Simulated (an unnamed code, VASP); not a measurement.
# TiTe2 (1T-TiTe2 monolayer) in two plane-wave programs, part 2 of 2

Wanted: the spread between two codes on one cell, functional and k mesh.

VASP 6.6.1 and the unnamed code.

So far: Set-up; VASP: band structure, PBE with D3(BJ), spin-orbit coupling.

## (3) the unnamed code: band structure, PBE with D3(BJ), spin-orbit coupling

Level of this step: the unnamed code beside VASP: Kohn-Sham DFT, plane waves, PBE with D3(BJ), spin-orbit coupling (unnamed code).

The unnamed code runs on its fully relativistic PAW (standard-fr) files.

The same cell, functional, mesh and smearing now go to the unnamed code, which takes its cutoff from its data sets.

File input.yaml:

```yaml
crystal:
  lattice:
    - [3.670787582, 0.0, 0.0]
    - [-1.835393791, 3.1789952979, 0.0]
    - [0.0, 0.0, 22.0]
  atoms:
    - { symbol: Ti, position: [0.0, 0.0, 0.5] }
    - { symbol: Te, position: [0.3333333333, 0.6666666667, 0.4199399544] }
    - { symbol: Te, position: [0.6666666667, 0.3333333333, 0.5800600456] }
hamiltonian:
  xc: pbe
  pseudopotentials: { kind: paw_fr }
  dispersion: d3bj
magnetization:
  noncollinear: true
  spin_orbit: true
kpoints:
  mp_grid: { grid: [9, 9, 1] }
  band_path:
    path:
      - [0.0, 0.0, 0.0]
      - [0.03846, 0.0, 0.0]
      - [0.07692, 0.0, 0.0]
      - [0.15385, 0.0, 0.0]
      - [0.19231, 0.0, 0.0]
      - [0.26923, 0.0, 0.0]
      - [0.30769, 0.0, 0.0]
      - [0.34615, 0.0, 0.0]
      - [0.42308, 0.0, 0.0]
      - [0.46154, 0.0, 0.0]
      - [0.5, 0.0, 0.0]
      - [0.48718, 0.02564, 0.0]
      - [0.47436, 0.05128, 0.0]
      - [0.44872, 0.10256, 0.0]
      - [0.4359, 0.12821, 0.0]
      - [0.41026, 0.17949, 0.0]
      - [0.39744, 0.20513, 0.0]
      - [0.37179, 0.25641, 0.0]
      - [0.35897, 0.28205, 0.0]
      - [0.34615, 0.30769, 0.0]
      - [0.33333, 0.33333, 0.0]
      - [0.30769, 0.30769, 0.0]
      - [0.25641, 0.25641, 0.0]
      - [0.23077, 0.23077, 0.0]
      - [0.20513, 0.20513, 0.0]
      - [0.15385, 0.15385, 0.0]
      - [0.12821, 0.12821, 0.0]
      - [0.07692, 0.07692, 0.0]
      - [0.05128, 0.05128, 0.0]
      - [0.0, 0.0, 0.0]
    npoints: 1
scf:
  occupations: { method: gaussian, width: 0.03 }
  n_extra_bands: 14
efield:
  axis: 3
  dipole_correction: true
  ramp_width: 0.04
output:
  forces: true
  eigenvalues: true
```

Launch:

```
> dft run input.yaml --threads 4 --pin off --max-ram 9216MiB --backend cpu --events-out ev --progress --plain --runs-dir out
```

Numbers of over 12 decimals in the logs are rounded to 6 here.

Log:

```text
scf.n_extra_bands = 14 over 44 filled bands (N_el = 44.0): the run solves 58 bands
Engine: dft, aarch64-unknown-linux-gnu
Pseudopotentials: kind: paw_fr
Pseudopotential: Ti, paw_fr, valence charge 12, recommended cutoff 420 eV (normal), Ti.paw#standard-fr
Pseudopotential: Te, paw_fr, valence charge 16, recommended cutoff 420 eV (normal), Te.paw#standard-fr
Functional definition: PBE
  parameter kappa = 0.804
  parameter beta = 0.066725
  exchange = pbe_x(kappa = kappa, mu = beta*pi^2/3)
  correlation = pbe_c(beta = beta)
non-collinear run that drives no moment, with spin-orbit: no starting moment large enough to seed its density (crystal.atoms[].spin), no starting occupations that ask for one, no magnetisation constraint and no magnetic field, so the semilocal B_xc is pinned to zero
Crystal: 3 atoms, lattice volume = 256.727 Å³
Basis set: ecut = 420 eV, 5005 PW (Γ), exchange–correlation on 50×50×300 points (8 copies of the dense FFT grid, shifted against one another)
Bands: 58, of which v1, the nominal top of the filled ones, is band 44 counted from 1 (43 counted from 0)
Symmetry: 6 space group operations + 6 with time reversal
k-points: 12 of 81 (time reversal used)
Projection manifold: j_resolved (fully-relativistic pseudo-atomic orbitals)
Non-local potential: Ti, projectors of the file, l = 0: 3, l = 1: 4, l = 2: 6, l = 3: 2
Non-local potential: Te, projectors of the file, l = 0: 2, l = 1: 4, l = 2: 4, l = 3: 4
PAW form: soft (Blöchl's): semilocal exchange-correlation on the pseudo side does not see the compensation charge
PAW one-centre angular grid: Ti, 590 points (default); XC on 96 Gauss nodes
PAW one-centre angular grid: Te, 590 points (default); XC on 64 Gauss nodes
Initial density: superposition of atomic densities (neutral atoms: chi_scale 0, normalization atom)
Initial wavefunctions: pseudopotential atomic-orbital guess
Functional: x = pbe(κ = 0.804, μ = 0.219515), c = pbe(β = 0.066725)
SCF iter   1: F=—  HF=-16468.597484 eV  |F-HF|=—  |Δ(HF+E_count)|=         —  Δρ=1.51e-2  dr2=1.89e0  dr2_m=0.00e0 (ungated)  ethr=3.10e-3  |M|=0.00e0 ∫|m|=0.00e0 μB  |m|>n=0.0e0 m-floor=0.0e0 τ_xc=0.0e0  β_m=1.00  p=0.000 e·Å  D=6.42e-14 V/Å  ΔV_dip=-0.00 eV  dr2_dipole=4.45e-11  V_vac-E_F(+/−)=6.31/6.31 eV  ⟨swp⟩=10.8  Hψ=3780  notcnv=0  defer=15
efield: sawtooth ramp at fractional position 0.9800 (placed from the atoms, in the widest stretch of the axis that holds none; the zero of the levels goes with the place), width 0.0400; the density the first Hamiltonian is built on has a dipole p = 0.000 e·Å; the dipole correction subtracts the counter field D = 6.42e-14 V/Å, which shifts the + side's vacuum level by -0.00 eV against the − side's; the planar-averaged density in the ramp window peaks in size at 5.8e-6 e/Å³
preconditioner: auto → LDOS  [insulator: Δε(μ)=0.111 eV  Ē_g=7.469 eV  σ=0.030 eV  W_gap=0.67  n_scr=32 (ndim 8)  ℏωp=9.3 eV  f_vac=0.655  D(μ)=2.54/eV (n_scr^D=8)  ε∞_Penn≈2.5  β→1.0]
spin=Noncollinear: LDOS preconditioning applied to the charge; magnetization (m_x, m_y, m_z) channels mix plain (no charge-response kernel on spin).
SCF iter   2: F=—  HF=-16468.393934 eV  |F-HF|=—  |Δ(HF+E_count)|=   2.04e-1  Δρ=9.64e-3  dr2=8.74e-1  dr2_m=0.00e0 (ungated)  ethr=3.10e-3  |M|=0.00e0 ∫|m|=0.00e0 μB  |m|>n=0.0e0 m-floor=0.0e0 τ_xc=0.0e0  β_m=0.82  p=-0.000 e·Å  D=-6.04e-5 V/Å  ΔV_dip=0.00 eV  dr2_dipole=4.77e-7  V_vac-E_F(+/−)=4.36/4.36 eV  ⟨swp⟩=3.1  Hψ=1435  notcnv=0  defer=76
SCF iter   3: F=—  HF=-16468.232843 eV  |F-HF|=—  |Δ(HF+E_count)|=   1.61e-1  Δρ=3.01e-3  dr2=2.86e-2  dr2_m=0.00e0 (ungated)  ethr=1.99e-3  |M|=0.00e0 ∫|m|=0.00e0 μB  |m|>n=0.0e0 m-floor=0.0e0 τ_xc=0.0e0  β_m=0.76  p=-0.000 e·Å  D=-5.61e-6 V/Å  ΔV_dip=0.00 eV  dr2_dipole=2.37e-8  V_vac-E_F(+/−)=4.92/4.92 eV  ⟨swp⟩=2.8  Hψ=1201  notcnv=0  defer=76
SCF iter   4: F=—  HF=-16468.225132 eV  |F-HF|=—  |Δ(HF+E_count)|=   7.71e-3  Δρ=8.73e-4  dr2=1.20e-3  dr2_m=0.00e0 (ungated)  ethr=6.49e-5  |M|=0.00e0 ∫|m|=0.00e0 μB  |m|>n=0.0e0 m-floor=0.0e0 τ_xc=0.0e0  β_m=0.73  p=-0.000 e·Å  D=-5.95e-6 V/Å  ΔV_dip=0.00 eV  dr2_dipole=4.19e-9  V_vac-E_F(+/−)=4.82/4.82 eV  ⟨swp⟩=2.8  Hψ=1268  notcnv=0  defer=76
SCF iter   5: F=—  HF=-16468.225482 eV  |F-HF|=—  |Δ(HF+E_count)|=   3.50e-4  Δρ=2.82e-4  dr2=3.42e-4  dr2_m=0.00e0 (ungated)  ethr=2.72e-6  |M|=0.00e0 ∫|m|=0.00e0 μB  |m|>n=0.0e0 m-floor=0.0e0 τ_xc=0.0e0  β_m=0.74  p=-0.000 e·Å  D=-2.46e-6 V/Å  ΔV_dip=0.00 eV  dr2_dipole=1.56e-11  V_vac-E_F(+/−)=4.80/4.80 eV  ⟨swp⟩=2.2  Hψ=1134  notcnv=0  defer=76
SCF iter   6: F=—  HF=-16468.225518 eV  |F-HF|=—  |Δ(HF+E_count)|=   3.56e-5  Δρ=6.01e-5  dr2=4.94e-6  dr2_m=0.00e0 (ungated)  ethr=7.78e-7  |M|=0.00e0 ∫|m|=0.00e0 μB  |m|>n=0.0e0 m-floor=0.0e0 τ_xc=0.0e0  β_m=0.79  p=0.000 e·Å  D=3.74e-7 V/Å  ΔV_dip=-0.00 eV  dr2_dipole=1.65e-11  V_vac-E_F(+/−)=4.80/4.80 eV  ⟨swp⟩=1.9  Hψ=688  notcnv=0  defer=76
SCF iter   7: F=—  HF=-16468.225542 eV  |F-HF|=—  |Δ(HF+E_count)|=   2.45e-5  Δρ=1.92e-5  dr2=1.24e-6  dr2_m=0.00e0 (ungated)  ethr=1.12e-8  |M|=0.00e0 ∫|m|=0.00e0 μB  |m|>n=0.0e0 m-floor=0.0e0 τ_xc=0.0e0  β_m=0.79  p=-0.000 e·Å  D=-3.42e-7 V/Å  ΔV_dip=0.00 eV  dr2_dipole=2.61e-11  V_vac-E_F(+/−)=4.80/4.80 eV  ⟨swp⟩=3.0  Hψ=1379  notcnv=0  defer=76
SCF iter   8: F=-16468.225543 eV  HF=-16468.225543 eV  |F-HF|=4.43e-8  |Δ(HF+E_count)|=   5.06e-7  Δρ=4.11e-6  dr2=5.49e-8  dr2_m=0.00e0 (ungated)  ethr=2.27e-10  |M|=0.00e0 ∫|m|=0.00e0 μB  |m|>n=0.0e0 m-floor=0.0e0 τ_xc=0.0e0  p=0.000 e·Å  D=2.11e-7 V/Å  ΔV_dip=-0.00 eV  dr2_dipole=8.15e-12  V_vac-E_F(+/−)=4.80/4.80 eV  ⟨swp⟩=17.6  Hψ=3993  notcnv=0
SCF 1 converged in 8 iterations: F = -16468.225543 eV  dr2 = 5.49e-8
  greatest PAW one-centre occupation: 0.999 electrons in one spin orbital (limit 2), on the Ti atom at site 0 (counted from 0), in its partial waves of l = 0
NSCF: frozen V_eff on 30 k-points
efield: sawtooth ramp at fractional position 0.9800 (kept from the solve that this one continues, or follows in the run), width 0.0400; the density the first Hamiltonian is built on has a dipole p = 0.000 e·Å; the dipole correction subtracts the counter field D = 2.11e-7 V/Å, which shifts the + side's vacuum level by -0.00 eV against the − side's; the planar-averaged density in the ramp window peaks in size at 6.1e-6 e/Å³
SCF converged after 8 iterations
Magnetization: |M| = 0.0000 μB,  M = (+0.0000, +0.0000, +0.0000) μB
Absolute magnetization: 0.0000 μB (∫|m|)
  site 0: m = (+0.0000, +0.0000, +0.0000) μB, |m| = 0.0000 μB  (R = 1.14 Å)
  site 1: m = (+0.0000, +0.0000, +0.0000) μB, |m| = 0.0000 μB  (R = 1.14 Å)
  site 2: m = (+0.0000, +0.0000, +0.0000) μB, |m| = 0.0000 μB  (R = 1.14 Å)
Free energy (F): -16468.225543 eV
Harris-Foulkes:  -16468.225543 eV  (|F-HF|=4.43e-8)
Internal energy: -16468.224400 eV  (E = F + TS)
E sigma→0 (E₀):  -16468.224972 eV
Entropy (-TS):   -0.001143 eV (-0.381 meV/atom)
Fermi energy:    -0.120745 eV
Dipole field:    D = 0.000004 V/Å  (p = 0.000005 e·Å, saw-weighted, corrected)
Work function:   Φ+ = 4.8037 eV   Φ− = 4.8038 eV
Levels:          The Fermi level and band energies are counted from a zero that moves with the ramp; work functions are not
--- Per-component energies (eV) ---
  E_band       = -1118.691196
  E_kinetic    = 634.534435
  E_local      = -34189.547191  (includes V_loc(G=0)·N_el)
  E_nonlocal   = -610.984957
  E_hartree    = 17155.108353
  E_xc         = -347.029907
  E_vxc        = -331.357442  (∫ρ·V_xc dr)
  E_paw        = -10378.667086  (= ΣΔE_a)
  E_vpaw       = -931.554077  (= ΣTr[D̂ρ^β])
  E_aug_tail   = -0.000247  (compensation charges beyond the density's cutoff)
  E_efield     = 0.000000  (sawtooth field / dipole correction)
  E_vefield    = 0.000000  (∫n·V_field dr)
  E_ewald      = 11269.447462
  E_disp       = -1.085261  (pairwise vdW)
  E_smearing   = -0.001143  (= −TS)
  E_closure    = -0.000000  (closes the sum)
  Σ components = -16468.225543   (vs F -16468.225543, Δ=0.00e0)
--- Forces (eV/Å), atoms counted from 1 ---
  atom   1  Ti     0.00000000    -0.00000000    -0.00000813
  atom   2  Te     0.00000000     0.00000000    -0.04050774
  atom   3  Te    -0.00000000     0.00000000     0.04051066
  max |Σ_I F_I| component: 5.20e-6 eV/Å
--- Band table (eV; the first three rows and the last of 12) ---
  k-point 0: bands = [... 40 lower, 0.3553, 0.3553, 0.4333, 0.4333, 0.4429, 0.4429, 0.9751, 0.9751, ... 10 higher]
  k-point 1: bands = [... 40 lower, -0.3607, -0.3607, 0.1263, 0.1263, 0.3515, 0.3515, 1.1529, 1.1529, ... 10 higher]
  k-point 2: bands = [... 40 lower, -1.1369, -1.1369, -0.3014, -0.3014, 0.1577, 0.1577, 1.2634, 1.2634, ... 10 higher]
  k-point 11: bands = [... 40 lower, -2.0642, -2.0642, -2.0219, -2.0218, 1.1640, 1.1640, 1.1679, 1.1679, ... 10 higher]
```

Run time: 39 s. Hardware: 4 threads of Arm Neoverse V1, shared host; peak memory 1.5 GiB; 2.5 min of CPU time.

## (4) Differences

Known differences besides the PAW data sets themselves: spin-orbit coupling enters by fully relativistic files in the unnamed code and inside the spheres in VASP; the data sets hold 44 valence electrons in the unnamed code (fully relativistic PAW (standard-fr) files) and 16 in VASP; the cutoff is 420 eV in the unnamed code and 350 eV in VASP (PREC = Normal). Total energies have different zeros and are not compared.

At this near-relaxed geometry the largest component of a force difference is 42 meV/Å. Levels from 3 eV below to 2 eV above the Fermi level differ by 27 meV r.m.s. and 55 meV at most; each VASP level is matched to the nearest of the unnamed code, which flatters the figure a little.

## (5) What moves the difference

The difference is large enough to ask for its cause, so further runs change the set-up of one program at a time, as the table lists.

```
                                        run  r.m.s. force difference (meV/Å)
                                   as above                               20
   unnamed's larger PAW set (cutoff 910 eV)                               20
norm-conserving potentials (cutoff 1143 eV)                               22
```

Wall times of the further runs, in the table's order: the unnamed code 2.5 min and the unnamed code 2.6 min, on 4 threads of Arm Neoverse V1, shared host.

## (6) Summary of results

```
r.m.s. force difference (band structure, PBE with D3(BJ), spin-orbit coupling) : 20 meV/Å
```

**Reading.** The r.m.s. force difference is 20 meV/Å (band structure, PBE with D3(BJ), spin-orbit coupling), beyond the 12 meV/Å picked in this series as the mark of a large difference. For band structure, PBE with D3(BJ), spin-orbit coupling: no further run halves the r.m.s. force difference; only the unnamed code's side was varied, and the unnamed code's runs with other potentials lie closer to each other than to VASP, which for this quantity points to VASP's side; this was not tested here. 6 further runs on this material are not shown. How closely two codes agree says nothing of how well the functional describes the real material.

[Lines on the potential files, build, host, timing and source positions are cut from VASP's logs without a mark.]

[Logs are printed without paths, hosts, clocks, repeated set-up lines and the standing remarks that a program may print on its own settings, such as how far it seeks lower states.]

[Hosts, paths, dates, database ids (printed as entryN), source tags and the programs' standing remarks are cut or masked in the printed files.]
